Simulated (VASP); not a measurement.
# YPt3 (Pm-3m) in VASP: single point with r2SCAN

Aim: the single point of YPt3 with r2SCAN.

All numbers are computed with VASP 6.6.1; they aren't measurements. Logs are shortened: lines on timing, memory, paths and dates and some standing lists are left out, and cuts for length are marked.

## 1. The cell of the first run

Symmetry: Pm-3m, No. 221, cubic system. The conventional cell has a = 4.215 Å, b = 4.215 Å, c = 4.215 Å, α = 90.00°, β = 90.00°, γ = 90.00°. Y (site symmetry m-3m) has 12 Pt at 2.98 Å within 3.9 Å. Within 3.9 Å of Pt (site symmetry 4/mmm) lie 4 Y at 2.98 Å and 8 Pt at 2.98 Å.

## 2. Single point, r2SCAN

The input, POSCAR:

```
YPt3
1.0
    4.2149680000      0.0000000000      0.0000000000
    0.0000000000      4.2149680000      0.0000000000
    0.0000000000      0.0000000000      4.2149680000
Y Pt
1 3
Direct
    0.0000000000      0.0000000000      0.0000000000
    0.0000000000      0.5000000000      0.5000000000
    0.5000000000      0.0000000000      0.5000000000
    0.5000000000      0.5000000000      0.0000000000
```

The input, INCAR.step1:

```
  PREC = Accurate
  ENCUT = 550
  ISMEAR = -1
  SIGMA = 0.1
  LREAL = False
  LASPH = True
  NELM = 120
  NBANDS = 28
  GGA = PE
  ALGO = Normal
  EDIFF = 1E-5
  LWAVE = True
  LCHARG = False
  GGA_COMPAT = False
```

The input, INCAR.step2:

```
  PREC = Accurate
  ENCUT = 550
  EDIFF = 1E-6
  ISMEAR = -1
  SIGMA = 0.1
  LREAL = False
  LASPH = True
  NELM = 120
  ALGO = Normal
  ISIF = 2
  LWAVE = False
  LCHARG = False
  METAGGA = R2SCAN
  LMIXTAU = True
  NBANDS = 28
  ISTART = 1
  GGA_COMPAT = False
```

The input, KPOINTS:

```
Automatic mesh
0
Gamma
  8 8 8
```

Potentials or basis: VASP PAW PBE potentials, release 64 (Y_sv, Pt).

The run is started by

```bash
$ cat potpaw_PBE.64/Y_sv/POTCAR potpaw_PBE.64/Pt/POTCAR > POTCAR
$ cp INCAR.step1 INCAR
$ mpirun -np 1 vasp_std > vasp.out
$ cp INCAR.step2 INCAR
$ mpirun -np 1 vasp_std > vasp.out
```

OUTCAR:

```text
PREC = Accurate
   ENCUT = 550
   EDIFF = 1E-6
   ISMEAR = -1
   LREAL = False
   LASPH = True
   NELM = 120
   ISIF = 2
   METAGGA = R2SCAN
   ISTART = 1

 ion  position               nearest neighbor table
   1  0.000  0.000  0.000-   2 2.98   3 2.98   4 2.98   2 2.98   3 2.98   2 2.98   4 2.98   2 2.98
                             3 2.98   4 2.98   3 2.98   4 2.98
   2  0.000  0.500  0.500-   1 2.98   3 2.98   4 2.98   1 2.98   4 2.98   1 2.98   3 2.98   1 2.98
                             3 2.98   4 2.98   4 2.98   3 2.98
   3  0.500  0.000  0.500-   1 2.98   2 2.98   4 2.98   1 2.98   4 2.98   2 2.98   4 2.98   4 2.98
                             1 2.98   2 2.98   1 2.98   2 2.98
   4  0.500  0.500  0.000-   1 2.98   2 2.98   3 2.98   2 2.98   3 2.98   1 2.98   3 2.98   3 2.98
                             1 2.98   2 2.98   2 2.98   1 2.98

  LATTYP: Found a simple cubic cell.
 ALAT       =     4.2149680000

  Lattice vectors:

 A1 = (   4.2149680000,   0.0000000000,   0.0000000000)
 A2 = (   0.0000000000,   4.2149680000,   0.0000000000)
 A3 = (   0.0000000000,   0.0000000000,   4.2149680000)

Analysis of symmetry for initial positions (statically):
=====================================================================
 Subroutine PRICEL returns:
 Original cell was already a primitive cell.

 Routine SETGRP: Setting up the symmetry group for a
 simple cubic supercell.

 Subroutine GETGRP returns: Found 48 space group operations
 (whereof 48 operations were pure point group operations)
 out of a pool of 48 trial point group operations.

The static configuration has the point symmetry O_h .

Analysis of symmetry for dynamics (positions and initial velocities):
=====================================================================
 Subroutine PRICEL returns:
 Original cell was already a primitive cell.

 Routine SETGRP: Setting up the symmetry group for a
 simple cubic supercell.

 Subroutine GETGRP returns: Found 48 space group operations
 (whereof 48 operations were pure point group operations)
 out of a pool of 48 trial point group operations.

The dynamic configuration has the point symmetry O_h .

 Subroutine INISYM returns: Found 48 space group operations
 (whereof 48 operations are pure point group operations),
 and found     1 'primitive' translations

----------------------------------------------------------------------------------------

                                     Primitive cell

  volume of cell :      74.8829

  direct lattice vectors                    reciprocal lattice vectors
     4.214968000  0.000000000  0.000000000     0.237249725  0.000000000  0.000000000
     0.000000000  4.214968000  0.000000000     0.000000000  0.237249725  0.000000000
     0.000000000  0.000000000  4.214968000     0.000000000  0.000000000  0.237249725

  length of vectors
     4.214968000  4.214968000  4.214968000     0.237249725  0.237249725  0.237249725

  position of ions in fractional coordinates (direct lattice)
     0.000000000  0.000000000  0.000000000
     0.000000000  0.500000000  0.500000000
     0.500000000  0.000000000  0.500000000
     0.500000000  0.500000000  0.000000000

  ion indices of the primitive-cell ions
   primitive index   ion index
                 1           1
                 2           2
                 3           3
                 4           4

----------------------------------------------------------------------------------------

 KPOINTS: Automatic mesh

Automatic generation of k-mesh.
 Grid dimensions read from file:
 generate k-points for:    8    8    8

 Generating k-lattice:

  Cartesian coordinates                     Fractional coordinates (reciprocal lattice)
     0.029656216  0.000000000  0.000000000     0.125000000  0.000000000  0.000000000
     0.000000000  0.029656216  0.000000000     0.000000000  0.125000000  0.000000000
     0.000000000  0.000000000  0.029656216     0.000000000  0.000000000  0.125000000

  Length of vectors
     0.029656216  0.029656216  0.029656216

  Shift w.r.t. Gamma in fractional coordinates (k-lattice)
     0.000000000  0.000000000  0.000000000

 Subroutine IBZKPT returns following result:
 ===========================================

 Found     35 irreducible k-points:

 Following reciprocal coordinates:
            Coordinates               Weight
  0.000000  0.000000  0.000000      1.000000
  0.125000  0.000000  0.000000      6.000000
  0.250000  0.000000  0.000000      6.000000
  0.375000  0.000000  0.000000      6.000000
  0.500000  0.000000  0.000000      3.000000
  0.125000  0.125000  0.000000     12.000000
[... 16 lines left out ...]
  0.375000  0.375000  0.125000     24.000000
  0.500000  0.375000  0.125000     24.000000
 [... further k-points ...]
   k-points           NKPTS =     35   k-points in BZ     NKDIM =     35   number of bands    NBANDS=     28
   number of dos      NEDOS =    301   number of ions     NIONS =      4
   total plane-waves  NPLWV =  32768
   dimension x,y,z NGX =    32 NGY =   32 NGZ =   32
   dimension x,y,z NGXF=    64 NGYF=   64 NGZF=   64
   ions per type =               1   3
   NGX,Y,Z   is equivalent  to a cutoff of  12.62, 12.62, 12.62 a.u.
   NGXF,Y,Z  is equivalent  to a cutoff of  25.24, 25.24, 25.24 a.u.
 SYSTEM =  unknown system
   PREC   = accura    normal or accurate (medium, high low for compatibility)
   ISTART =      1    job   : 0-new  1-cont  2-samecut
   ICHARG =      0    charge: 1-file 2-atom 10-const
   ISPIN  =      1    spin polarized calculation?
   LNONCOLLINEAR =      F non collinear calculations
   LSORBIT =      F    spin-orbit coupling
   LASPH  =      T    aspherical Exc in radial PAW
   ENCUT  =  550.0 eV  40.42 Ry    6.36 a.u.   8.06  8.06  8.06*2*pi/ulx,y,z
   NELM   =    120;   NELMIN=  2; NELMDL=  0     # of ELM steps
   EDIFF  = 0.1E-05   stopping-criterion for ELM
   LREAL  =      F    real-space projection
   EDIFFG = 0.1E-04   stopping-criterion for IOM
   NSW    =      0    number of steps for IOM
   IBRION =     -1    ionic relax: 0-MD 1-quasi-New 2-CG
   NFREE  =      0    steps in history (QN), initial steepest desc. (CG)
   ISIF   =      2    stress and relaxation
   ISYM   =      2    0-nonsym 1-usesym 2-fastsym
   POTIM  = 0.5000    time-step for ionic-motion
   TEBEG  =    0.0;   TEEND  =   0.0 temperature during run
   PSTRESS=    0.0 pullay stress
   NELECT =      41.0000    total number of electrons
   NUPDOWN=      -1.0000    fix difference up-down
   EMIN   =  10.00;   EMAX   =-10.00  energy-range for DOS
   EFERMI =   0.00;   METHOD = LEGACY
   ISMEAR =    -1;   SIGMA  =   0.10  broadening in eV -4-tet -1-fermi 0-gaus
   EFERMI_NEDOS =   21; number of points for ismear=-14 and -15
   IALGO  =     38    algorithm
   IMIX   =      4    mixing-type and parameters
     AMIX     =   0.40;   BMIX     =  1.00
     AMIX_MAG =   1.60;   BMIX_MAG =  1.00
  volume/ion in A,a.u.               =      18.72       126.33
  Fermi-wavevector in a.u.,A,eV,Ry     =   1.339292  2.530894 24.404800  1.793702
  Thomas-Fermi vector in A             =   2.467695
   LORBIT       =      0    0 simple, 1 ext, 2 COOP (PROOUT), +10 PAW based schemes
   METAGGA = R2SCAN    functional components
   LHFCALC =     F    Hartree Fock is set to
   AEXX    =    0.0000 exact exchange contribution
   IVDW    =     0    specifies the selected vdW correction
   LEPSILON=     F    determine dielectric tensor
   LRPA    =     F    only Hartree local field effects (RPA)
 non-spin polarized calculation
  energy-cutoff  :      550.00
  volume of cell :       74.88
 maximum number of plane-waves:      2272
   NGX = 17   NGY = 17   NGZ = 17

 number of electron      41.0000008 magnetization

 Free energy of the ion-electron system (eV)
  ---------------------------------------------------
  ext. energy  EPLUGINS =         0.00000000
  ---------------------------------------------------
  free energy    TOTEN  =      -178.84302504 eV

  energy without entropy =     -178.74752868  energy(sigma->0) =     -178.79527686

 E-fermi :   7.2869     XC(G=0): -13.0251

 val. band max:        7.2813389167   @ k =   0.2500   0.1250   0.1250
 cond. band min:       7.3026820876   @ k =   0.2500   0.1250   0.0000
 fundamental gap:      0.0213431709
 Fermi energy:         7.2869182316

 k-point     1 :       0.0000    0.0000    0.0000
  band No.  band energies     occupation
      1     -35.9891      2.00000
      2     -15.3510      2.00000
      3     -15.3510      2.00000
      4     -15.3510      2.00000
      5      -0.6479      2.00000
      6       2.0529      2.00000
[... 20 lines left out ...]
     27      13.6114      0.00000
     28      13.6114      0.00000

 k-point     2 :       0.1250    0.0000    0.0000
  band No.  band energies     occupation
      1     -35.9884      2.00000
      2     -15.3681      2.00000
      3     -15.3529      2.00000
      4     -15.3529      2.00000
      5      -0.4559      2.00000
      6       2.1387      2.00000
[... 20 lines left out ...]
     27      13.5909      0.00000
     28      13.5909      0.00000

 k-point     3 :       0.2500    0.0000    0.0000
  band No.  band energies     occupation
      1     -35.9866      2.00000
      2     -15.4088      2.00000
      3     -15.3573      2.00000
      4     -15.3573      2.00000
      5       0.0942      2.00000
      6       2.3340      2.00000
[... 20 lines left out ...]
     27      13.7622      0.00000
     28      14.0740      0.00000

 k-point     4 :       0.3750    0.0000    0.0000
  band No.  band energies     occupation
      1     -35.9848      2.00000
      2     -15.4490      2.00000
      3     -15.3618      2.00000
      4     -15.3618      2.00000
      5       0.9000      2.00000
      6       2.4457      2.00000
[... 578 lines left out ...]
     27      14.0221      0.00000
     28      14.3201      0.00000

 k-point    23 :       0.3750    0.3750    0.1250
  band No.  band energies     occupation
      1     -35.9819      2.00000
      2     -15.4316      2.00000
      3     -15.4207      2.00000
      4     -15.3766      2.00000
      5       1.9205      2.00000
      6       2.8427      2.00000
[... 20 lines left out ...]
     27      13.7712      0.00000
     28      14.0424      0.00000

 k-point    24 :       0.5000    0.3750    0.1250
  band No.  band energies     occupation
      1     -35.9815      2.00000
      2     -15.4363      2.00000
      3     -15.4228      2.00000
      4     -15.3776      2.00000
      5       2.2841      2.00000
      6       2.5879      2.00000
[... 20 lines left out ...]
     27      13.9087      0.00000
     28      13.9408      0.00000

 [... further k-points ...]

------------------------ aborting loop because EDIFF is reached ----------------------------------------

  FORCE on cell =-STRESS in cart. coord.  units (eV):
  Direction    XX          YY          ZZ          XY          YZ          ZX
  --------------------------------------------------------------------------------------
  -------------------------------------------------------------------------------------
  Total       -5.8189228     -5.8189228     -5.8189228     -0.0000000     -0.0000000     -0.0000000
  in kB     -124.5002811   -124.5002811   -124.5002811     -0.0000000     -0.0000000     -0.0000000
  external PRESSURE =    -124.5002811 kB  Pullay stress =       0.0000000 kB

 VOLUME and BASIS-vectors are now :
 -----------------------------------------------------------------------------
  energy-cutoff  :      550.00
  volume of cell :       74.88
      direct lattice vectors                 reciprocal lattice vectors
     4.214968000  0.000000000  0.000000000     0.237249725  0.000000000  0.000000000
     0.000000000  4.214968000  0.000000000     0.000000000  0.237249725  0.000000000
     0.000000000  0.000000000  4.214968000     0.000000000  0.000000000  0.237249725

 POSITION                                       TOTAL-FORCE (eV/Angst)
 -----------------------------------------------------------------------------------
      0.00000      0.00000      0.00000         0.000000      0.000000      0.000000
      0.00000      2.10748      2.10748         0.000000      0.000000      0.000000
      2.10748      0.00000      2.10748         0.000000      0.000000      0.000000
      2.10748      2.10748      0.00000         0.000000      0.000000      0.000000
 -----------------------------------------------------------------------------------
    total drift:                                0.000000     -0.000000     -0.000000

  FREE ENERGIE OF THE ION-ELECTRON SYSTEM (eV)
  ---------------------------------------------------
  free  energy   TOTEN  =      -178.8430250437 eV

  energy  without entropy=     -178.7475286754  energy(sigma->0) =     -178.79527686
```

Run time: 4.1 min. Hardware: 1 thread of Intel Xeon (Emerald Rapids), shared host; peak memory 0.24 GiB.

What came out:

```yaml
Free_energy: -178.8430 eV
Pressure: -12.5 GPa
Band_gap_on_the_k_mesh: zero (an odd number of electrons rules out a gap without spin polarisation)
```

Caveat: the cell stands under tension; the PAW data sets were made with another functional, which shifts forces and pressure a little; spin-orbit coupling is left out, which moves the levels of the heavy elements.

The gap in the log of VASP goes by the Fermi energy; the results here count the filled bands.